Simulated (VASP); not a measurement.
# LuSb (Pm-3m) in VASP: a series of runs, part 3 of 3

VASP 6.6.1.

### 6 Single point, PBEsol (volume scaled by 1.040)

The input, INCAR:

```
PREC = Accurate
ENCUT = 520
EDIFF = 1E-6
ISMEAR = 0
SIGMA = 0.05
LREAL = False
LASPH = True
NELM = 60
ALGO = Normal
ISIF = 2
LWAVE = False
LCHARG = False
GGA = PS
NBANDS = 22
```

The input, KPOINTS:

```
regular mesh
0
Gamma
  8 8 8
```

The input, POSCAR:

```
LuSb
1.0
    3.7240628839      0.0000000000      0.0000000000
    0.0000000000      3.7240628839      0.0000000000
    0.0000000000      0.0000000000      3.7240628839
Lu Sb
1 1
Direct
    0.0000000000      0.0000000000      0.0000000000
    0.5000000000      0.5000000000      0.5000000000
```

Potentials or basis: VASP PAW PBE potentials, release 64 (Lu, Sb).

On the command line:

```console
cat potpaw_PBE.64/Lu/POTCAR potpaw_PBE.64/Sb/POTCAR > POTCAR
mpirun -np 1 vasp_std > vasp.out
```

OUTCAR:

```text
PREC = Accurate
   ENCUT = 520
   EDIFF = 1E-6
   ISMEAR = 0
   LREAL = False
   LASPH = True
   NELM = 60
   ISIF = 2
   GGA = PS

 ion  position               nearest neighbor table
   1  0.000  0.000  0.000-   2 3.23   2 3.23   2 3.23   2 3.23   2 3.23   2 3.23   2 3.23   2 3.23

   2  0.500  0.500  0.500-   1 3.23   1 3.23   1 3.23   1 3.23   1 3.23   1 3.23   1 3.23   1 3.23

  LATTYP: Found a simple cubic cell.
 ALAT       =     3.7240628839

  Lattice vectors:

 A1 = (   3.7240628839,   0.0000000000,   0.0000000000)
 A2 = (   0.0000000000,   3.7240628839,   0.0000000000)
 A3 = (   0.0000000000,   0.0000000000,   3.7240628839)

Analysis of symmetry for initial positions (statically):
=====================================================================
 Subroutine PRICEL returns:
 Original cell was already a primitive cell.

 Routine SETGRP: Setting up the symmetry group for a
 simple cubic supercell.

 Subroutine GETGRP returns: Found 48 space group operations
 (whereof 48 operations were pure point group operations)
 out of a pool of 48 trial point group operations.

The static configuration has the point symmetry O_h .

Analysis of symmetry for dynamics (positions and initial velocities):
=====================================================================
 Subroutine PRICEL returns:
 Original cell was already a primitive cell.

 Routine SETGRP: Setting up the symmetry group for a
 simple cubic supercell.

 Subroutine GETGRP returns: Found 48 space group operations
 (whereof 48 operations were pure point group operations)
 out of a pool of 48 trial point group operations.

The dynamic configuration has the point symmetry O_h .

 Subroutine INISYM returns: Found 48 space group operations
 (whereof 48 operations are pure point group operations),
 and found     1 'primitive' translations

----------------------------------------------------------------------------------------

                                     Primitive cell
[... 108 lines left out ...]
   IALGO  =     38    algorithm
   IMIX   =      4    mixing-type and parameters
     AMIX     =   0.40;   BMIX     =  1.00
     AMIX_MAG =   1.60;   BMIX_MAG =  1.00
  volume/ion in A,a.u.               =      25.82       174.27
  Fermi-wavevector in a.u.,A,eV,Ry     =   1.365940  2.581252 25.385637  1.865792
  Thomas-Fermi vector in A             =   2.492124
   LORBIT       =      0    0 simple, 1 ext, 2 COOP (PROOUT), +10 PAW based schemes
   GGA     = PS    functional components
   LHFCALC =     F    Hartree Fock is set to
   AEXX    =    0.0000 exact exchange contribution
   IVDW    =     0    specifies the selected vdW correction
   LEPSILON=     F    determine dielectric tensor
   LRPA    =     F    only Hartree local field effects (RPA)
 non-spin polarized calculation
 Gauss-broadening in eV      SIGMA  =   0.05
  energy-cutoff  :      520.00
  volume of cell :       51.65
 maximum number of plane-waves:      1406
 NGX is ok and might be reduce to    28
   NGX = 13   NGY = 13   NGZ = 13

 number of electron      29.9999998 magnetization

 Free energy of the ion-electron system (eV)
  ---------------------------------------------------
  ext. energy  EPLUGINS =         0.00000000
  ---------------------------------------------------
  free energy    TOTEN  =       -10.87402524 eV

  energy without entropy =      -10.86860192  energy(sigma->0) =      -10.87131358

 E-fermi :   5.9504     XC(G=0): -10.9123

 val. band max:        5.9478701592   @ k =   0.3750   0.2500   0.0000
 cond. band min:       5.9529965014   @ k =   0.5000   0.3750   0.1250
 fundamental gap:      0.0051263422
 Fermi energy:         5.9504065877

 k-point     1 :       0.0000    0.0000    0.0000
  band No.  band energies     occupation
      1     -50.8561      2.00000
      2     -21.4611      2.00000
      3     -21.4611      2.00000
      4     -21.4611      2.00000
      5      -5.2514      2.00000
      6       0.4409      2.00000
[... 589 lines left out ...]
     21      11.0786      0.00000
     22      13.6484      0.00000

 [... further k-points ...]

------------------------ aborting loop because EDIFF is reached ----------------------------------------

  FORCE on cell =-STRESS in cart. coord.  units (eV):
  Direction    XX          YY          ZZ          XY          YZ          ZX
  --------------------------------------------------------------------------------------
  -------------------------------------------------------------------------------------
  Total       -0.7167120     -0.7167120     -0.7167120     -0.0000000      0.0000000     -0.0000000
  in kB      -22.2333165    -22.2333165    -22.2333165     -0.0000000      0.0000000     -0.0000000
  external PRESSURE =     -22.2333165 kB  Pullay stress =       0.0000000 kB

 VOLUME and BASIS-vectors are now :
 -----------------------------------------------------------------------------
  energy-cutoff  :      520.00
  volume of cell :       51.65
      direct lattice vectors                 reciprocal lattice vectors
     3.724062884  0.000000000  0.000000000     0.268523930  0.000000000  0.000000000
     0.000000000  3.724062884  0.000000000     0.000000000  0.268523930  0.000000000
     0.000000000  0.000000000  3.724062884     0.000000000  0.000000000  0.268523930

 POSITION                                       TOTAL-FORCE (eV/Angst)
 -----------------------------------------------------------------------------------
      0.00000      0.00000      0.00000         0.000000      0.000000      0.000000
      1.86203      1.86203      1.86203         0.000000      0.000000      0.000000
 -----------------------------------------------------------------------------------
    total drift:                               -0.000000     -0.000000     -0.000000

  FREE ENERGIE OF THE ION-ELECTRON SYSTEM (eV)
  ---------------------------------------------------
  free  energy   TOTEN  =       -10.8740252374 eV

  energy  without entropy=      -10.8686019211  energy(sigma->0) =      -10.87131358
```

OSZICAR:

```text
N       E                     dE             d eps       ncg     rms          rms(c)
DAV:   1     0.134087039295E+03    0.13409E+03   -0.11756E+04  2030   0.409E+03
DAV:   2    -0.347312248411E+00   -0.13443E+03   -0.12942E+03  1838   0.466E+02
DAV:   3    -0.106699240219E+02   -0.10323E+02   -0.10165E+02  1834   0.806E+01
DAV:   4    -0.111103797707E+02   -0.44046E+00   -0.43733E+00  2232   0.148E+01
DAV:   5    -0.111189367708E+02   -0.85570E-02   -0.85549E-02  1872   0.198E+00    0.558E+00
DAV:   6    -0.109022173353E+02    0.21672E+00   -0.41315E-01  2268   0.199E+01    0.291E+00
DAV:   7    -0.108786424254E+02    0.23575E-01   -0.15004E-01  2208   0.263E+00    0.824E-01
DAV:   8    -0.108747662450E+02    0.38762E-02   -0.22770E-02  2224   0.209E+00    0.228E-01
DAV:   9    -0.108739469286E+02    0.81932E-03   -0.26164E-03  2330   0.941E-01    0.881E-02
DAV:  10    -0.108740298171E+02   -0.82889E-04   -0.42602E-04  1910   0.128E-01    0.208E-02
DAV:  11    -0.108740285476E+02    0.12695E-05   -0.28873E-05  2202   0.699E-02    0.111E-02
DAV:  12    -0.108740256035E+02    0.29441E-05   -0.12547E-05  2144   0.448E-02    0.293E-03
DAV:  13    -0.108740252374E+02    0.36618E-06   -0.10340E-06  1338   0.946E-03
   1 F= -.10874025E+02 E0= -.10871314E+02  d E =-.542332E-02
```

It took 37 s on 1 thread of Intel Xeon Platinum 8259CL at 2.50GHz (Skylake/Cascade Lake), shared host; peak memory 0.19 GiB.

Results:

```
Free energy            : -10.8740 eV
Pressure               : -2.2 GPa
Band gap on the k mesh : zero (band 15 reaches 6.26 eV, above the bottom of band 16 at 5.69 eV)
```

Caveat: the PAW data sets were made with another functional, which shifts forces and pressure a little; spin-orbit coupling is left out, which moves the levels of the heavy elements.

### 7 Overview

| cell | gap on the mesh (eV) | pressure (GPa) |
| --- | --- | --- |
| a = 3.660 Å, 2 atoms | none | 1.2 |
| a = 3.651 Å, 2 atoms | none | 1.8 |
| a = 3.676 Å, 2 atoms | none | 0.3 |
| a = 3.700 Å, 2 atoms | none | -1.1 |
| a = 3.724 Å, 2 atoms | none | -2.2 |

Alike in all rows: task single point; level PBEsol; potentials or basis VASP PAW PBE potentials, release 64 (Lu, Sb); no spin polarisation; k mesh 8 × 8 × 8; cutoff (eV) 520; smearing gaussian 0.05 eV.

Caveats: the PAW data sets were made with another functional, which shifts forces and pressure a little; spin-orbit coupling is left out, which moves the levels of the heavy elements.

Total energies depend on the potentials used, so only differences within one code and one set of settings carry meaning.
